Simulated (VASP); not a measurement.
VASP runs on Li2O (antifluorite) share one base input (PBE GGA, plane waves, VASP's PBE PAW potentials (set 64)) and change the settings named in each case.

### POSCAR
```
Li2O
2.3520170
  0.0000000000   0.9543953126   0.9895893610
  1.0000000000   0.0000000000   0.9895893610
  1.0000000000   0.9543953126   0.0000000000
Li O
2 1
direct
  0.2500000000   0.2500000000   0.2500000000
  0.7500000000   0.7500000000   0.7500000000
 -0.0149530000   0.0149530000   0.0149530000
```

### INCAR
```
ALGO = Normal
EDIFF = 1E-6
ENCUT = 520
GGA = PE
ISIF = 2
ISMEAR = 0
LASPH = .TRUE.
LCHARG = .FALSE.
LREAL = .FALSE.
LWAVE = .FALSE.
NELM = 100
PREC = Accurate
SIGMA = 0.05
SYSTEM = Li2O
```

KPOINTS:
```
Automatic mesh
0
Gamma
8 8 8
0 0 0
```

POTCAR, in this order: Li_sv O (PBE.64 set). Program: vasp_std.

| change | E(σ→0) (eV/atom) | pressure (GPa) | largest force (eV/Å) | gap on the mesh (eV) | plane waves |
|---|---|---|---|---|---|
| base run | -4.7723 | 0.83 | 0.370 | 4.83 | 676 |
| ENCUT = 275 | -5.2760 | -53.63 | 0.204 | 4.67 | 270 |
| ENCUT = 375 | -4.8046 | -13.48 | 0.461 | 4.76 | 423 |
| ENCUT = 500 | -4.7723 | 0.60 | 0.370 | 4.83 | 634 |
| ENCUT = 575 | -4.7728 | 0.68 | 0.369 | 4.83 | 787 |
| ENCUT = 625 | -4.7737 | 0.39 | 0.370 | 4.83 | 901 |
| ENCUT = 700 | -4.7750 | 0.35 | 0.368 | 4.83 | 1046 |
| ENCUT = 750 | -4.7754 | 0.50 | 0.365 | 4.84 | 1166 |

Left out are runs that ran out of time, are held back, or changed the cell or the kind of run, fixed moments of cells without a moment, rows past the twelfth, gaps on odd meshes, pressures of charged cells and columns that move by less than the noise.

The compound is Li2O in the antifluorite structure. The cell was not relaxed at this level, it is distorted from the ideal structure.
